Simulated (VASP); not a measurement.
# KSO2F (P1) in VASP: single point with r2SCAN

Aim: the single point of KSO2F with r2SCAN.

Everything below comes from runs of VASP 6.6.1. Logs are shortened: lines on timing, memory, paths and dates and some standing lists are left out, and cuts for length are marked.

### Step 1. The cell of the first run

The typed cell holds 10 atoms: a = 7.067 Å, b = 5.663 Å, c = 4.649 Å, α = 89.37°, β = 108.04°, γ = 90.30°.

### Step 2. Single point, r2SCAN

POSCAR

```
KSO2F
1.0
    7.0670220000     -0.0186060000      0.0002560000
   -0.0151340000      5.6630070000      0.0277330000
   -1.4397450000      0.0255190000      4.4205860000
O K F S
4 2 2 2
Direct
    0.6897890000      0.0226130000      0.3298690000
    0.3197020000      0.5295430000      0.6562740000
    0.3141920000      0.9727940000      0.6931910000
    0.7085170000      0.4522330000      0.3352510000
    0.2816340000      0.2428410000      0.1220600000
    0.7203750000      0.7607030000      0.8337690000
    0.8832880000      0.2524820000      0.7936570000
    0.1231620000      0.7594620000      0.2284020000
    0.8144570000      0.2488540000      0.4266810000
    0.1685670000      0.7261250000      0.5721480000
```

INCAR.step1

```
PREC = Accurate ; ENCUT = 520
ISMEAR = 0 ; SIGMA = 0.0675
LREAL = F ; LASPH = T
NELM = 100 ; NBANDS = 45
GGA = PE ; ALGO = Normal
EDIFF = 1E-4 ; LWAVE = T
LCHARG = F
```

INCAR.step2

```
PREC = Accurate ; ENCUT = 520
EDIFF = 1E-6 ; ISMEAR = 0
SIGMA = 0.0675 ; LREAL = F
LASPH = T ; NELM = 100
ALGO = Normal ; ISIF = 2
LWAVE = F ; LCHARG = F
METAGGA = R2SCAN ; LMIXTAU = T
NBANDS = 45 ; ISTART = 1
```

KPOINTS

```
Automatic mesh
0
Gamma
  3 3 4
  0.5 0.5 0
```

Potentials or basis: VASP PAW PBE potentials, release 64 (O, K_sv, F, S).

Launch:

```console
cat potpaw_PBE.64/O/POTCAR potpaw_PBE.64/K_sv/POTCAR potpaw_PBE.64/F/POTCAR potpaw_PBE.64/S/POTCAR > POTCAR
cp INCAR.step1 INCAR
mpirun -np 1 vasp_std > vasp.out
cp INCAR.step2 INCAR
mpirun -np 1 vasp_std > vasp.out
```

OUTCAR:

```text
PREC = Accurate
   ENCUT = 520
   EDIFF = 1E-6
   ISMEAR = 0
   LREAL = F
   LASPH = T
   NELM = 100
   ISIF = 2
   METAGGA = R2SCAN
   ISTART = 1

 ion  position               nearest neighbor table
   1  0.690  0.023  0.330-   9 1.54   6 2.71   6 2.82
   2  0.320  0.530  0.656-  10 1.51   5 2.77
   3  0.314  0.973  0.693-  10 1.72   5 2.59
   4  0.709  0.452  0.335-   9 1.37
   5  0.282  0.243  0.122-   3 2.59   7 2.76   2 2.77
   6  0.720  0.761  0.834-   1 2.71   1 2.82
   7  0.883  0.252  0.794-   9 1.62   5 2.76
   8  0.123  0.759  0.228-  10 1.54
   9  0.814  0.249  0.427-   4 1.37   1 1.54   7 1.62
  10  0.169  0.726  0.572-   2 1.51   8 1.54   3 1.72

  LATTYP: Found a triclinic cell.
 ALAT       =     4.6492039607
 B/A-ratio  =     1.5392153114
 C/A-ratio  =     1.2180784446
 COS(alpha) =     0.0018898659
 COS(beta)  =     0.0109727205
 COS(gamma) =     0.3438817363

  Lattice vectors:

 A1 = (  -1.4397450000,   0.0255190000,   4.4205860000)
 A2 = (   5.6272770000,   0.0069130000,   4.4208420000)
 A3 = (  -0.0151340000,   5.6630070000,   0.0277330000)

Analysis of symmetry for initial positions (statically):
=====================================================================
 Subroutine PRICEL returns:
 Original cell was already a primitive cell.

 Routine SETGRP: Setting up the symmetry group for a
 triclinic supercell.

 Subroutine GETGRP returns: Found  1 space group operations
 (whereof  1 operations were pure point group operations)
 out of a pool of  2 trial point group operations.

The static configuration has the point symmetry C_1 .

Analysis of symmetry for dynamics (positions and initial velocities):
=====================================================================
 Subroutine PRICEL returns:
 Original cell was already a primitive cell.

 Routine SETGRP: Setting up the symmetry group for a
 triclinic supercell.

 Subroutine GETGRP returns: Found  1 space group operations
 (whereof  1 operations were pure point group operations)
 out of a pool of  2 trial point group operations.

The dynamic configuration has the point symmetry C_1 .

 Subroutine INISYM returns: Found  1 space group operations
 (whereof  1 operations are pure point group operations),
 and found     1 'primitive' translations

----------------------------------------------------------------------------------------

                                     Primitive cell

  volume of cell :     176.9111

  direct lattice vectors                    reciprocal lattice vectors
     7.067022000 -0.018606000  0.000256000     0.141501051  0.000152465  0.046084736
    -0.015134000  5.663007000  0.027733000     0.000464957  0.176590124 -0.000867981
    -1.439745000  0.025519000  4.420586000    -0.000011111 -0.001107865  0.226217129

  length of vectors
     7.067046497  5.663095129  4.649203961     0.148816577  0.176592869  0.226219842

  position of ions in fractional coordinates (direct lattice)
     0.689789000  0.022613000  0.329869000
     0.319702000  0.529543000  0.656274000
     0.314192000  0.972794000  0.693191000
     0.708517000  0.452233000  0.335251000
     0.281634000  0.242841000  0.122060000
     0.720375000  0.760703000  0.833769000
     0.883288000  0.252482000  0.793657000
     0.123162000  0.759462000  0.228402000
     0.814457000  0.248854000  0.426681000
     0.168567000  0.726125000  0.572148000

  ion indices of the primitive-cell ions
   primitive index   ion index
                 1           1
                 2           2
                 3           3
                 4           4
                 5           5
                 6           6
                 7           7
                 8           8
                 9           9
                10          10

----------------------------------------------------------------------------------------

 KPOINTS: Automatic mesh

Automatic generation of k-mesh.
 Grid dimensions read from file:
 generate k-points for:    3    3    4

 Generating k-lattice:

  Cartesian coordinates                     Fractional coordinates (reciprocal lattice)
     0.047167017  0.000050822  0.015361579     0.333333333  0.000000000  0.000000000
     0.000154986  0.058863375 -0.000289327    -0.000000000  0.333333333  0.000000000
    -0.000002778 -0.000276966  0.056554282     0.000000000  0.000000000  0.250000000

  Length of vectors
     0.049605526  0.058864290  0.056554961

  Shift w.r.t. Gamma in fractional coordinates (k-lattice)
     0.500000000  0.500000000  0.000000000

 Subroutine IBZKPT returns following result:
 ===========================================

 Found     19 irreducible k-points:

 Following reciprocal coordinates:
            Coordinates               Weight
  0.166667  0.166667 -0.000000      2.000000
  0.500000  0.166667  0.000000      2.000000
 -0.166667  0.166667 -0.000000      2.000000
  0.166667  0.500000 -0.000000      2.000000
  0.500000  0.500000  0.000000      1.000000
  0.166667  0.166667  0.250000      2.000000
[... 11 lines left out ...]
  0.166667  0.500000  0.500000      2.000000
  0.500000  0.500000  0.500000      1.000000
   k-points           NKPTS =     19   k-points in BZ     NKDIM =     19   number of bands    NBANDS=     45
   number of dos      NEDOS =    301   number of ions     NIONS =     10
   total plane-waves  NPLWV =  81648
   dimension x,y,z NGX =    54 NGY =   42 NGZ =   36
   dimension x,y,z NGXF=   108 NGYF=   84 NGZF=   72
   ions per type =               4   2   2   2
   NGX,Y,Z   is equivalent  to a cutoff of  12.70, 12.33, 12.87 a.u.
   NGXF,Y,Z  is equivalent  to a cutoff of  25.41, 24.66, 25.75 a.u.
 SYSTEM =  unknown system
   PREC   = accura    normal or accurate (medium, high low for compatibility)
   ISTART =      1    job   : 0-new  1-cont  2-samecut
   ICHARG =      0    charge: 1-file 2-atom 10-const
   ISPIN  =      1    spin polarized calculation?
   LNONCOLLINEAR =      F non collinear calculations
   LSORBIT =      F    spin-orbit coupling
   LASPH  =      T    aspherical Exc in radial PAW
   ENCUT  =  520.0 eV  38.22 Ry    6.18 a.u.  13.14 10.53  8.64*2*pi/ulx,y,z
   NELM   =    100;   NELMIN=  2; NELMDL=  0     # of ELM steps
   EDIFF  = 0.1E-05   stopping-criterion for ELM
   LREAL  =      F    real-space projection
   EDIFFG = 0.1E-04   stopping-criterion for IOM
   NSW    =      0    number of steps for IOM
   IBRION =     -1    ionic relax: 0-MD 1-quasi-New 2-CG
   NFREE  =      0    steps in history (QN), initial steepest desc. (CG)
   ISIF   =      2    stress and relaxation
   ISYM   =      2    0-nonsym 1-usesym 2-fastsym
   POTIM  = 0.5000    time-step for ionic-motion
   TEBEG  =    0.0;   TEEND  =   0.0 temperature during run
   PSTRESS=    0.0 pullay stress
   NELECT =      68.0000    total number of electrons
   NUPDOWN=      -1.0000    fix difference up-down
   EMIN   =  10.00;   EMAX   =-10.00  energy-range for DOS
   EFERMI =   0.00;   METHOD = LEGACY
   ISMEAR =     0;   SIGMA  =   0.07  broadening in eV -4-tet -1-fermi 0-gaus
   EFERMI_NEDOS =   21; number of points for ismear=-14 and -15
   IALGO  =     38    algorithm
   IMIX   =      4    mixing-type and parameters
     AMIX     =   0.40;   BMIX     =  1.00
     AMIX_MAG =   1.60;   BMIX_MAG =  1.00
  volume/ion in A,a.u.               =      17.69       119.39
  Fermi-wavevector in a.u.,A,eV,Ry     =   1.190308  2.249357 19.277195  1.416834
  Thomas-Fermi vector in A             =   2.326396
   LORBIT       =      0    0 simple, 1 ext, 2 COOP (PROOUT), +10 PAW based schemes
   METAGGA = R2SCAN    functional components
   LHFCALC =     F    Hartree Fock is set to
   AEXX    =    0.0000 exact exchange contribution
   IVDW    =     0    specifies the selected vdW correction
   LEPSILON=     F    determine dielectric tensor
   LRPA    =     F    only Hartree local field effects (RPA)
 non-spin polarized calculation
 Gauss-broadening in eV      SIGMA  =   0.07
  energy-cutoff  :      520.00
  volume of cell :      176.91
 maximum number of plane-waves:      4778
 NGX is ok and might be reduce to    54
   NGX = 27   NGY = 21   NGZ = 17

 number of electron      67.9999997 magnetization

 Free energy of the ion-electron system (eV)
  ---------------------------------------------------
  ext. energy  EPLUGINS =         0.00000000
  ---------------------------------------------------
  free energy    TOTEN  =       -75.17757920 eV

  energy without entropy =      -75.17757920  energy(sigma->0) =      -75.17757920

 E-fermi :   0.2036     XC(G=0):  -8.7509

 val. band max:       -0.1547063492   @ k =   0.5000   0.5000   0.5000
 cond. band min:       4.1725335038   @ k =   0.5000   0.1667   0.5000
 fundamental gap:      4.3272398529
 Fermi energy:         0.2036278628

 k-point     1 :       0.1667    0.1667   -0.0000
  band No.  band energies     occupation
      1     -29.6356      2.00000
      2     -29.3122      2.00000
      3     -28.6633      2.00000
      4     -27.2581      2.00000
      5     -23.7924      2.00000
      6     -21.7675      2.00000
[... 37 lines left out ...]
     44       9.1228      0.00000
     45       9.2595      0.00000

 k-point     2 :       0.5000    0.1667    0.0000
  band No.  band energies     occupation
      1     -29.6350      2.00000
      2     -29.3119      2.00000
      3     -28.6641      2.00000
      4     -27.2594      2.00000
      5     -23.7910      2.00000
      6     -21.7668      2.00000
[... 37 lines left out ...]
     44       9.0294      0.00000
     45       9.3337      0.00000

 k-point     3 :      -0.1667    0.1667   -0.0000
  band No.  band energies     occupation
      1     -29.6356      2.00000
      2     -29.3122      2.00000
      3     -28.6632      2.00000
      4     -27.2581      2.00000
      5     -23.7924      2.00000
      6     -21.7675      2.00000
[... 37 lines left out ...]
     44       9.1462      0.00000
     45       9.2380      0.00000

 k-point     4 :       0.1667    0.5000   -0.0000
  band No.  band energies     occupation
      1     -29.6340      2.00000
      2     -29.3089      2.00000
      3     -28.6671      2.00000
      4     -27.2607      2.00000
      5     -23.7894      2.00000
      6     -21.7629      2.00000
[... 661 lines left out ...]
     44       8.9858      0.00000
     45       9.1322      0.00000

 k-point    18 :       0.1667    0.5000    0.5000
  band No.  band energies     occupation
      1     -29.6301      2.00000
      2     -29.3054      2.00000
      3     -28.6591      2.00000
      4     -27.2417      2.00000
      5     -23.8217      2.00000
      6     -21.7846      2.00000
[... 37 lines left out ...]
     44       9.0618      0.00000
     45       9.6465      0.00000

 k-point    19 :       0.5000    0.5000    0.5000
  band No.  band energies     occupation
      1     -29.6306      2.00000
      2     -29.3057      2.00000
      3     -28.6584      2.00000
      4     -27.2406      2.00000
      5     -23.8231      2.00000
      6     -21.7860      2.00000
[... 37 lines left out ...]
     44       9.2611      0.00000
     45       9.7756      0.00000

------------------------ aborting loop because EDIFF is reached ----------------------------------------

  FORCE on cell =-STRESS in cart. coord.  units (eV):
  Direction    XX          YY          ZZ          XY          YZ          ZX
  --------------------------------------------------------------------------------------
  -------------------------------------------------------------------------------------
  Total       -2.5201546     -2.2790715      7.1034490     -7.1218347     -5.2452102     -2.9254384
  in kB      -22.8235278    -20.6401825     64.3316734    -64.4981823    -47.5027204    -26.4939396
  external PRESSURE =       6.9559877 kB  Pullay stress =       0.0000000 kB

 VOLUME and BASIS-vectors are now :
 -----------------------------------------------------------------------------
  energy-cutoff  :      520.00
  volume of cell :      176.91
      direct lattice vectors                 reciprocal lattice vectors
     7.067022000 -0.018606000  0.000256000     0.141501051  0.000152465  0.046084736
    -0.015134000  5.663007000  0.027733000     0.000464957  0.176590124 -0.000867981
    -1.439745000  0.025519000  4.420586000    -0.000011111 -0.001107865  0.226217129

 POSITION                                       TOTAL-FORCE (eV/Angst)
 -----------------------------------------------------------------------------------
      4.39948      0.12364      1.45902         0.383907      2.142389      1.405810
      1.30646      3.00960      2.91588        -1.523281      0.928047     -0.962005
      1.20766      5.52078      3.09137        -2.969584     -4.051562     -2.061462
      4.51759      2.55637      1.49473        -3.912345      5.323494     -1.258252
      1.81090      1.37309      0.54638         0.250993     -0.111287      0.389792
      3.87898      4.31574      3.70703        -0.556032      0.007122     -0.021788
      5.09573      1.43363      3.51566        -1.123734     -0.057654      2.343417
      0.53005      4.30438      1.03076         0.438307      0.179999     -3.419168
      5.13771      1.40500      1.89329         4.796933     -7.291799     -2.693910
      0.35653      4.12352      2.54941         4.214835      2.931250      6.277567
 -----------------------------------------------------------------------------------
    total drift:                               -0.000268     -0.000691      0.000487

  FREE ENERGIE OF THE ION-ELECTRON SYSTEM (eV)
  ---------------------------------------------------
  free  energy   TOTEN  =       -75.1775791991 eV

  energy  without entropy=      -75.1775791991  energy(sigma->0) =      -75.17757920
```

It took 7.7 min on 1 thread of Intel Xeon Platinum 8259CL at 2.50GHz (Skylake/Cascade Lake), shared host; peak memory 0.38 GiB.

Results:

| Quantity | Value |
| --- | --- |
| Free energy | -75.1776 eV |
| Pressure | 0.7 GPa |
| Largest force | 9.134 eV/Å |
| Band gap on the k mesh | 4.33 eV (least direct gap 4.36 eV) |

Forces in eV/Å, atoms in the order of the input:
```
O    0.384  2.142  1.406
O   -1.523  0.928 -0.962
O   -2.970 -4.052 -2.061
O   -3.912  5.323 -1.258
K    0.251 -0.111  0.390
K   -0.556  0.007 -0.022
F   -1.124 -0.058  2.343
F    0.438  0.180 -3.419
S    4.797 -7.292 -2.694
S    4.215  2.931  6.278
```

Levels at points of the mesh, in eV from the valence-band top:
```
           k point  band 30  band 31  band 32  band 33  band 34  band 35  band 36  band 37  band 38  band 39
(0.50, 0.50, 0.00)    -2.06    -1.38    -0.95    -0.77    -0.20     4.95     5.60     6.47     6.96     7.52
(0.50, 0.50, 0.50)    -1.96    -1.39    -0.88    -0.76     0.00     4.36     4.93     5.54     7.14     7.34
```

Caveat: the PAW data sets were made with another functional, which shifts forces and pressure a little; a shifted mesh leaves out Γ, where band edges can lie. A k mesh can miss the band edges.
